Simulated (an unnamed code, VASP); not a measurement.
# Cross-check of MoSeS (2H-MoSSe bilayer, AA) between VASP and the unnamed code, part 2 of 2

One calculation is typed for both programs; each brings its own data sets. How far apart do they land? Of the first pair: The structure shown is the start of the unnamed-code relaxation below; VASP solves that cell, so the two are compared at the walk's first step.

VASP 6.6.1 and the unnamed code.

So far: Starting point; the unnamed code: relaxation, PBE with D3(BJ); VASP: single point, PBE with D3(BJ), start cell, pair 1.

### 3. VASP: single point, PBE with D3(BJ), start cell, pair 1 (continued)

Level of this step: PBE with D3(BJ), no spin polarisation; plane waves and PAW (Se, Mo_sv, S) (VASP).

Numbers of over 12 decimals in the logs are rounded to 6 here.

From OUTCAR (step 3):

```text
ion  position               nearest neighbor table
   1  0.333  0.667  0.403-   3 2.61   3 2.61   3 2.61
   2  0.333  0.667  0.530-   4 2.61   4 2.61   4 2.61
   3  0.000  0.000  0.439-   5 2.46   5 2.46   5 2.46   1 2.61   1 2.61   1 2.61
   4  0.000  0.000  0.566-   6 2.46   6 2.46   6 2.46   2 2.61   2 2.61   2 2.61
   5  0.333  0.667  0.470-   3 2.46   3 2.46   3 2.46
   6  0.333  0.667  0.597-   4 2.46   4 2.46   4 2.46

  LATTYP: Found a hexagonal cell.
 ALAT       =     3.2500000000
 C/A-ratio  =    15.5803516923

 Subroutine GETGRP returns: Found  6 space group operations
 (whereof  6 operations were pure point group operations)

The static configuration has the point symmetry C_3v.

 Found     19 irreducible k-points:

   k-points           NKPTS =     19   k-points in BZ     NKDIM =     19   number of bands    NBANDS=     32

   dimension x,y,z NGX =    24 NGY =   24 NGZ =  336
   dimension x,y,z NGXF=    48 NGYF=   48 NGZF=  672

   ENCUT  =  400.0 eV  29.40 Ry    5.42 a.u.   5.30  5.30 82.57*2*pi/ulx,y,z

   NELECT =      52.0000    total number of electrons

 k-points in reciprocal lattice and weights: Automatic mesh
   0.00000000  0.00000000  0.00000000       0.007
   0.08333333  0.00000000  0.00000000       0.042
   0.16666667 -0.00000000  0.00000000       0.042
   0.25000000 -0.00000000  0.00000000       0.042
   0.33333333  0.00000000  0.00000000       0.042
   0.41666667  0.00000000  0.00000000       0.042
   0.50000000 -0.00000000  0.00000000       0.021
   0.08333333  0.08333333  0.00000000       0.042
   0.16666667  0.08333333  0.00000000       0.083
[...]
0.33333333  0.25000000  0.00000000       0.083
   0.33333333  0.33333333  0.00000000       0.014

 dipolmoment           0.000000      0.000000      0.067722 electrons x Angstroem

 average (electrostatic) potential at core
       1 -60.9971       2 -60.4208       3 -84.5580       4 -83.9760       5 -94.1632
       6 -93.5587

 E-fermi :  -1.8900

 k-point     1 :       0.0000    0.0000    0.0000
  band No.  band energies     occupation
    ...
     22      -3.7767      2.00000
     23      -3.1947      2.00000
     24      -3.1947      2.00000
     25      -2.8469      2.00000
     26      -2.2579      1.99873
     27      -0.2306      0.00000
     28      -0.2306      0.00000
     29       0.0100      0.00000
     30       0.0100      0.00000
     31       0.4265      0.00000
    ...

 k-point     2 :       0.0833    0.0000    0.0000
  band No.  band energies     occupation
    ...
     22      -3.8490      2.00000
     23      -3.4158      2.00000
     24      -3.3161      2.00000
     25      -2.7324      2.00000
     26      -2.3272      1.99968
     27      -0.4344      0.00000
     28      -0.3715      0.00000
     29      -0.2220      0.00000
     30       0.0123      0.00000
     31       0.2361      0.00000
    ...

 k-point     3 :       0.1667   -0.0000    0.0000
  band No.  band energies     occupation
    ...
     22      -4.0718      2.00000
     23      -3.7185      2.00000
     24      -3.5039      2.00000
     25      -2.8326      2.00000
     26      -2.6032      2.00000
     27      -1.0501      0.00000
     28      -0.6660      0.00000
     29      -0.4619      0.00000
     30      -0.0885      0.00000
     31       0.1156      0.00000
    ...

 Edisp (eV)   -2.24388

  Total      -4.83028    -4.83028    -7.38148     0.00000     0.00000     0.00000
  in kB     -16.70802   -16.70802   -25.53265     0.00000     0.00000     0.00000
  external pressure =      -19.65 kB  Pullay stress =        0.00 kB

  energy-cutoff  :      400.00
  volume of cell :      463.19
      direct lattice vectors                 reciprocal lattice vectors
     3.250000000  0.000000000  0.000000000     0.307692308  0.177646209  0.000000000
    -1.625000000  2.814583000  0.000000000     0.000000000  0.355292418  0.000000000
     0.000000000  0.000000000 50.636143000     0.000000000  0.000000000  0.019748740

 POSITION                                       TOTAL-FORCE (eV/Angst)
 -----------------------------------------------------------------------------------
      0.00000      1.87639     20.40000        -0.000000      0.000000      1.499963
      0.00000      1.87639     26.84307         0.000000     -0.000000      1.933692
      0.00000      0.00000     22.20843        -0.000000      0.000000     -0.421348
      0.00000      0.00000     28.65150        -0.000000      0.000000     -0.316649
      0.00000      1.87639     23.79307         0.000000      0.000000     -1.595675
      0.00000      1.87639     30.23614         0.000000     -0.000000     -1.099982
 -----------------------------------------------------------------------------------
    total drift:                               -0.000000      0.001119     -0.000049

  FREE ENERGIE OF THE ION-ELECTRON SYSTEM (eV)
  ---------------------------------------------------
  free  energy   TOTEN  =       -43.5898928827 eV

  energy  without entropy=      -43.5898601000  energy(sigma->0) =      -43.58987649

 vacuum level on the upper side and lower side of the slab         3.634         2.295

 total charge
# of ion       s       p       d       tot
------------------------------------------
    1        1.482   2.285   0.052   3.819
    2        1.490   2.286   0.055   3.830
    3        2.264   6.176   3.847  12.287
    4        2.265   6.177   3.845  12.286
    5        1.368   2.311   0.000   3.680
    6        1.362   2.306   0.000   3.669
--------------------------------------------------
tot         10.231  21.541   7.799  39.571

[... 3 further parts left out ...]
```

This run has no spin polarisation, so a moment on Mo, if there is one, isn't seen.

### 4. Side by side

Known differences besides the potentials themselves: the unnamed code cuts the interaction across the vacuum, VASP repeats the sheet with a dipole correction (LDIPOL); the data sets hold 72 valence electrons in the unnamed code (on its default PAW (the set named soft_2) files) and 52 in VASP; the cutoff is 420 eV in the unnamed code and 400 eV in VASP. Total energies have different zeros and are not compared.

Forces (eV/Å; atoms numbered as in POSCAR):

```
atom       unnamed x, y, z          VASP x, y, z
 Se1   0.000, 0.000, 1.527   0.000, 0.000, 1.500
 Se2   0.000, 0.000, 1.959   0.000, 0.000, 1.934
 Mo3  0.000, 0.000, -0.450  0.000, 0.000, -0.421
 Mo4  0.000, 0.000, -0.345  0.000, 0.000, -0.317
  S5  0.000, 0.000, -1.593  0.000, 0.000, -1.596
  S6  0.000, 0.000, -1.098  0.000, 0.000, -1.100
```

The forces differ by 13 meV/Å r.m.s., which is 1.7 % of the r.m.s. force of 0.746 eV/Å (both taken over all components). Where the cell holds vacuum, a pressure given here is an average over it and none of the material.

### 5. The unnamed code: relaxation, PBE with D3(BJ)

This run makes the geometry at which the two programs are then compared.

The structure compared here is the end of the unnamed-code relaxation.

This is the run of step 2 again, met here at its other cell.

### 6. VASP: single point, PBE with D3(BJ), relaxed cell, pair 2

The same cell, functional, mesh and smearing now go to VASP, with its own data sets.

INCAR

```
SYSTEM = MoSeS
PREC = Accurate
ENCUT = 400
EDIFF = 1E-06
NELM = 120
ISMEAR = -1
SIGMA = 0.05
LREAL = .FALSE.
ALGO = Normal
GGA = PE
IVDW = 12
NBANDS = 32
LASPH = .TRUE.
LORBIT = 11
LWAVE = .FALSE.
LCHARG = .FALSE.
ISIF = 2
LDIPOL = .TRUE.
IDIPOL = 3
DIPOL = 0.5 0.5 0.501
LVHAR = .TRUE.
GGA_COMPAT = .FALSE.
EFERMI = MIDGAP
NELMDL = -8
KPAR = 2
```

POSCAR

```
MoSeS
1.0
    3.2146139644      0.0000000000      0.0000000000
   -1.6073069822      2.7839373565      0.0000000000
    0.0000000000      0.0000000000     50.6361427554
Se Mo S
2 2 2
Direct
    0.3333333333      0.6666666667      0.4007652791
    0.3333333333      0.6666666667      0.5355011663
    0.0000000000      0.0000000000      0.4345387903
    0.0000000000      0.0000000000      0.5692605117
    0.3333333333      0.6666666667      0.4647951649
    0.3333333333      0.6666666667      0.5995584519
```

KPOINTS

```
Automatic mesh
0
Gamma
12 12 1
0 0 0
```

The projector-augmented-wave data sets are Se, Mo_sv and S (PBE family, release 64).

Run with:

```console
$ mpirun -np 2 vasp_std
```

The program printed:

```text
[banner, memory and clock lines left out]
running    2 mpi-ranks, on    1 nodes
[...]
LDA part: xc-table for (Slater+PW92), standard interpolation
 [... a notice as in an earlier step ...]

 POSCAR, INCAR and KPOINTS ok, starting setup
[...]
entering main loop
       N       E                     dE             d eps       ncg     rms          rms(c)
DAV:   1     0.422846645479E+03    0.42285E+03   -0.22492E+04  1568   0.102E+03
DAV:   2    -0.431994573344E+01   -0.42717E+03   -0.41960E+03  1736   0.272E+02
DAV:   3    -0.433108753201E+02   -0.38991E+02   -0.38769E+02  1512   0.802E+01
DAV:   4    -0.441912300233E+02   -0.88035E+00   -0.87415E+00  1560   0.130E+01
[...]
DAV:  27    -0.417121810444E+02   -0.39399E-05   -0.11950E-07   904   0.778E-04    0.423E-04
DAV:  28    -0.417121823318E+02   -0.12874E-05   -0.30066E-08   816   0.442E-04    0.201E-04
DAV:  29    -0.417121830010E+02   -0.66920E-06   -0.15703E-08   824   0.304E-04
   1 F= -.43955281E+02 E0= -.43955279E+02  d E =-.392452E-05
```

From OUTCAR (step 6):

```text
 Edisp (eV)   -2.24310

  Total      -0.15018    -0.15018    -0.12905     0.00000     0.00000     0.00000
  in kB      -0.53097    -0.53097    -0.45628     0.00000     0.00000     0.00000
  external pressure =       -0.51 kB  Pullay stress =        0.00 kB

 POSITION                                       TOTAL-FORCE (eV/Angst)
 -----------------------------------------------------------------------------------
     -0.00000      1.85596     20.29321         0.000000     -0.000000     -0.037688
     -0.00000      1.85596     27.11571         0.000000      0.000000     -0.038013
      0.00000      0.00000     22.00337         0.000000      0.000000      0.043740
      0.00000      0.00000     28.82516        -0.000000      0.000000      0.044767
     -0.00000      1.85596     23.53543        -0.000000      0.000000     -0.006734
     -0.00000      1.85596     30.35933        -0.000000      0.000000     -0.006072
 -----------------------------------------------------------------------------------
    total drift:                                0.000000     -0.000000      0.000212

  FREE ENERGIE OF THE ION-ELECTRON SYSTEM (eV)
  ---------------------------------------------------
  free  energy   TOTEN  =       -43.9552806085 eV

  energy  without entropy=      -43.9552766840  energy(sigma->0) =      -43.95527865

[... 1 part as in an earlier step ...]

[... 2 further parts left out ...]
[key lines of the parts left out:]
E-fermi :  -1.7546
```

### 7. Side by side

What differs besides the data sets and the points named for the pairs above, as far as they apply: the data sets hold 72 valence electrons in the unnamed code (on its default PAW (the set named soft_2) files) and 52 in VASP. Total energies have different zeros and are not compared.

Compared:

```
              quantity  unnamed  VASP  difference
gap on the k mesh (eV)   0.996  1.025      -0.029
```

The largest component of a force difference here is 45 meV/Å. A gap on the mesh is an upper bound, since the band edges may lie between its points. Where the cell holds vacuum, a pressure given here is an average over it and none of the material.

### 8. What came out

- r.m.s. force difference (single point, PBE with D3(BJ), start cell, pair 1): 1.7 % of the r.m.s. force
- r.m.s. force difference (single point, PBE with D3(BJ), relaxed cell, pair 2): 20 meV/Å

**Reading.** The r.m.s. force difference is 20 meV/Å (single point, PBE with D3(BJ), relaxed cell, pair 2), beyond the 12 meV/Å picked in this series as the mark of a large difference. The data sets hold unlike numbers of valence electrons (72 in the unnamed code and 52 in VASP), so part of the differences may come from the potentials. What causes the difference of the single point, PBE with D3(BJ), relaxed cell, pair 2 pair stays open here. Such differences can come from data sets, numerical settings and the points named under the comparisons, not from the functional's error against experiment.

[Lines on the potential files, build, host, timing and source positions are cut from VASP's logs without a mark.]

[Logs are printed without paths, hosts, clocks, repeated set-up lines and the standing remarks that a program may print on its own settings, such as how far it seeks lower states.]

[Hosts, paths, dates, database ids (printed as entryN), source tags and the programs' standing remarks are cut or masked in the printed files.]

[VASP runs that did not converge can be left out without a line of their own.]
